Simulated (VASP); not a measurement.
# SF₄: harmonic vibrations of a molecule, by dispersion

SF₄, molecule in box, 5 atoms in the cell.

| Dispersion | Zero-point energy (eV) | Vibrational entropy at 298 K (meV/K) | Displaced cells | Ionic steps, all stages | Electronic steps, all stages |
|---|---|---|---|---|---|
| none | 0.291 | 0.310 | 30 | 48 | 915 |
| D4 | 0.291 | 0.310 | 30 | 48 | 913 |

## Input of the first row

INCAR.step1:
```
SYSTEM = SF4
PREC = Accurate ; ENCUT = 400
EDIFF = 1E-8 ; ISMEAR = 0
SIGMA = 0.01 ; ISYM = 0
LREAL = .False. ; LASPH = .True.
NELM = 100 ; ALGO = Normal
LWAVE = .False. ; LCHARG = .False.
IBRION = 2 ; NSW = 60
ISIF = 2 ; EDIFFG = -0.002
POTIM = 0.5
```

INCAR.step2, as INCAR.step1 but for:
```
- IBRION = 2
- NSW = 60
- ISIF = 2
- EDIFFG = -0.002
- POTIM = 0.5
+ IBRION = 5
+ NFREE = 2
+ POTIM = 0.015
+ NSW = 1
```

KPOINTS:
```
k-points
0
Gamma
  1 1 1
```

POSCAR.step1:
```
SF4
1.0
   12.0000000000      0.0000000000      0.0000000000
    0.0000000000     11.0000000000      0.0000000000
    0.0000000000      0.0000000000     12.0000000000
F S
4 1
Direct
    0.4502916700      0.4510636400      0.5874583300
    0.6251166700      0.4297909100      0.5306750000
    0.3770500000      0.4647636400      0.4182083300
    0.5304416700      0.5740272700      0.4428000000
    0.5023916700      0.4393000000      0.4694750000
```

Commands (each step's output is kept before the next begins):
```
cat potpaw_PBE.64/F/POTCAR potpaw_PBE.64/S/POTCAR > POTCAR
cp INCAR.step1 INCAR
cp POSCAR.step1 POSCAR
mpirun -np 4 vasp_gam > vasp.out
cp CONTCAR POSCAR
cp INCAR.step2 INCAR
mpirun -np 4 vasp_gam > vasp.out
```

Changes of the last row against the first:
```
(all steps)
+ GGA = PE
+ IVDW = 13
```

VASP 6.6.1 took 653 s on 4 cores (Intel Xeon Platinum 8488C (Sapphire Rapids)), a shared host.
